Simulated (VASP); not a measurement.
```
CELL_PARAMETERS angstrom
      1.60935    -2.78747     0.00000
      1.60935     2.78747     0.00000
      0.00000     0.00000     5.23923
ATOMIC_POSITIONS crystal
  Ga 0.66667 0.33333 0.50005
  Ga 0.33333 0.66667 0.00005
  N  0.66667 0.33333 0.87695
  N  0.33333 0.66667 0.37695
```

Level of theory: PW91 GGA, VASP's PBE PAW potentials (set 64) (plane waves; VASP). Run with 520 eV cut-off, 9×9×5 Γ-centred mesh, tetrahedra with Blöchl corrections, potentials Ga_d N.

The cores are frozen, which limits the accuracy of field gradients.

### Question
Give the principal components of the electric field gradient (V/Å²) and the asymmetry η at each nucleus.

### Answer

```json
[
 {"atom": "Ga1", "Vxx": "-2.3", "Vyy": "-2.3", "Vzz": "4.5", "η": "0.00"},
 {"atom": "Ga2", "Vxx": "-2.3", "Vyy": "-2.3", "Vzz": "4.5", "η": "0.00"},
 {"atom": "N3", "Vxx": "-0.3", "Vyy": "-0.3", "Vzz": "0.7", "η": "0.01"},
 {"atom": "N4", "Vxx": "-0.3", "Vyy": "-0.3", "Vzz": "0.7", "η": "0.01"}
]
```

The compound is GaN in the wurtzite structure. It was relaxed first. Each nucleus lies on a threefold axis, so η is zero by symmetry; the 0.01 at N is numerical noise.
